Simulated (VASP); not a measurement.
Output of a VASP run:

### OSZICAR
```
...
DAV:   1    -0.163913296907E+02   -0.34025E-02   -0.12770E-01  1312   0.311E+00    0.287E-01
DAV:   2    -0.163892165395E+02    0.21132E-02   -0.63070E-03  1552   0.926E-01    0.157E-01
DAV:   3    -0.163882810515E+02    0.93549E-03   -0.27708E-03  1704   0.623E-01    0.388E-02
DAV:   4    -0.163882786764E+02    0.23750E-05   -0.34857E-04  1480   0.183E-01    0.189E-02
DAV:   5    -0.163882765023E+02    0.21741E-05   -0.26478E-05  1848   0.447E-02    0.692E-03
DAV:   6    -0.163882765731E+02   -0.70808E-07   -0.38947E-06  1344   0.145E-02
   5 F= -.16388277E+02 E0= -.16388277E+02  d E =-.945842E-03
       N       E                     dE             d eps       ncg     rms          rms(c)
DAV:   1    -0.164005208782E+02   -0.12244E-01   -0.51184E-01  1312   0.621E+00    0.577E-01
DAV:   2    -0.163920802530E+02    0.84406E-02   -0.25650E-02  1544   0.174E+00    0.315E-01
DAV:   3    -0.163882544296E+02    0.38258E-02   -0.98198E-03  1712   0.129E+00    0.738E-02
DAV:   4    -0.163882560269E+02   -0.15973E-05   -0.15496E-03  1464   0.373E-01    0.371E-02
DAV:   5    -0.163882474897E+02    0.85373E-05   -0.12419E-04  1744   0.106E-01    0.166E-02
DAV:   6    -0.163882474704E+02    0.19289E-07   -0.16297E-05  1680   0.297E-02    0.757E-03
DAV:   7    -0.163882477440E+02   -0.27366E-06   -0.24077E-06  1120   0.192E-02
   6 F= -.16388248E+02 E0= -.16388248E+02  d E =-.917013E-03
       N       E                     dE             d eps       ncg     rms          rms(c)
DAV:   1    -0.163919926393E+02   -0.37452E-02   -0.15053E-01  1312   0.342E+00    0.312E-01
DAV:   2    -0.163895369244E+02    0.24557E-02   -0.76198E-03  1544   0.957E-01    0.170E-01
DAV:   3    -0.163884207268E+02    0.11162E-02   -0.30024E-03  1704   0.587E-01    0.414E-02
DAV:   4    -0.163883935788E+02    0.27148E-04   -0.27052E-04  1464   0.157E-01    0.202E-02
DAV:   5    -0.163883838782E+02    0.97006E-05   -0.27547E-05  1784   0.427E-02    0.657E-03
DAV:   6    -0.163883839958E+02   -0.11762E-06   -0.44426E-06  1344   0.165E-02
   7 F= -.16388384E+02 E0= -.16388384E+02  d E =-.105326E-02
       N       E                     dE             d eps       ncg     rms          rms(c)
DAV:   1    -0.163906646552E+02   -0.22808E-02   -0.11874E-01  1408   0.338E+00    0.258E-01
DAV:   2    -0.163893445796E+02    0.13201E-02   -0.72283E-03  1664   0.918E-01    0.114E-01
DAV:   3    -0.163889492602E+02    0.39532E-03   -0.15858E-03  1552   0.455E-01    0.288E-02
DAV:   4    -0.163889422596E+02    0.70006E-05   -0.79197E-05  1664   0.692E-02    0.158E-02
DAV:   5    -0.163889405009E+02    0.17586E-05   -0.70389E-06  1688   0.196E-02    0.522E-03
DAV:   6    -0.163889410900E+02   -0.58902E-06   -0.67550E-07   824   0.103E-02
   8 F= -.16388941E+02 E0= -.16388941E+02  d E =-.557094E-03
       N       E                     dE             d eps       ncg     rms          rms(c)
DAV:   1    -0.163937839951E+02   -0.48435E-02   -0.30925E-01  1424   0.544E+00    0.417E-01
DAV:   2    -0.163903338033E+02    0.34502E-02   -0.18744E-02  1664   0.148E+00    0.184E-01
DAV:   3    -0.163893002812E+02    0.10335E-02   -0.41260E-03  1544   0.736E-01    0.462E-02
DAV:   4    -0.163892776605E+02    0.22621E-04   -0.20849E-04  1680   0.112E-01    0.255E-02
DAV:   5    -0.163892694556E+02    0.82048E-05   -0.18357E-05  1800   0.316E-02    0.855E-03
DAV:   6    -0.163892701788E+02   -0.72312E-06   -0.15267E-06   904   0.150E-02
   9 F= -.16389270E+02 E0= -.16389270E+02  d E =-.886183E-03
```

### OUTCAR
```
------------------------ aborting loop because EDIFF is reached ----------------------------------------
  FORCE on cell =-STRESS in cart. coord.  units (eV):
  Direction    XX          YY          ZZ          XY          YZ          ZX
  --------------------------------------------------------------------------------------
  Total        0.0513584      0.0184592      0.0197865      0.0000000      0.0000000      0.0000000
  in kB        0.7452605      0.2678603      0.2871213      0.0000000      0.0000000      0.0000000
  external PRESSURE =       0.4334140 kB  Pullay stress =       0.0000000 kB
  volume of cell :      110.41
      direct lattice vectors                 reciprocal lattice vectors
     2.145122894 -5.993960793  0.000000000     0.233086879 -0.083417296 -0.000000000
     2.145122894  5.993960793 -0.000000000     0.233086879  0.083417296  0.000000000
     0.000000000 -0.000000000  4.293564876     0.000000000  0.000000000  0.232906694
 POSITION                                       TOTAL-FORCE (eV/Angst)
 -----------------------------------------------------------------------------------
      2.14512      4.46504      1.07339         0.000000     -0.000474      0.000000
      2.14512     -4.46504      3.22017         0.000000      0.000474     -0.000000
      2.14512      1.72708      1.07339         0.000000     -0.008841      0.000000
      2.14512     -1.72708      3.22017         0.000000      0.008841     -0.000000
 -----------------------------------------------------------------------------------
    total drift:                                0.000000      0.000000     -0.000000
  FREE ENERGIE OF THE ION-ELECTRON SYSTEM (eV)
  ---------------------------------------------------
  free  energy   TOTEN  =       -16.3892701788 eV

  energy  without entropy=      -16.3892701788  energy(sigma->0) =      -16.38927018

 reached required accuracy - stopping structural energy minimisation
```
(Selected blocks of OUTCAR.)

**POSCAR**
```
SnSe
1
    2.1442279208    -6.0623924475     0.0000000000
    2.1442279208     6.0623924475     0.0000000000
    0.0000000000     0.0000000000     4.2790690347
Sn Se
2 2
Direct
  0.1283469043   0.8716530957   0.2500000000
  0.8716530957   0.1283469043   0.7500000000
  0.3537348305   0.6462651695   0.2500000000
  0.6462651695   0.3537348305   0.7500000000
```

Problem. Write an INCAR and KPOINTS that could have produced this output.

Solution. One answer among several that fit: the input of the run itself, PBE GGA, plane waves, VASP's PBE PAW potentials (set 64).

INCAR:
```
SYSTEM = SnSe
PREC = Accurate
ENCUT = 400
EDIFF = 1E-6
NELM = 100
ALGO = Normal
LREAL = .FALSE.
LASPH = .TRUE.
ISMEAR = 0
SIGMA = 0.05
GGA = PE
LMAXMIX = 4
LWAVE = .FALSE.
LCHARG = .FALSE.
IBRION = 2
ISIF = 3
NSW = 60
EDIFFG = -0.02
```

**KPOINTS**
```
Automatic mesh
0
Gamma
5 5 5
0 0 0
```

POTCAR, in this order: Sn_d Se (PBE.64 set). Program: vasp_std.

The structure comes from a computed database's SnSe entry (Cmcm); how it stands against other phases isn't given here. This run relaxes it. Symmetry was kept, so distortions that lower it aren't found. The start is the result of an earlier pass.
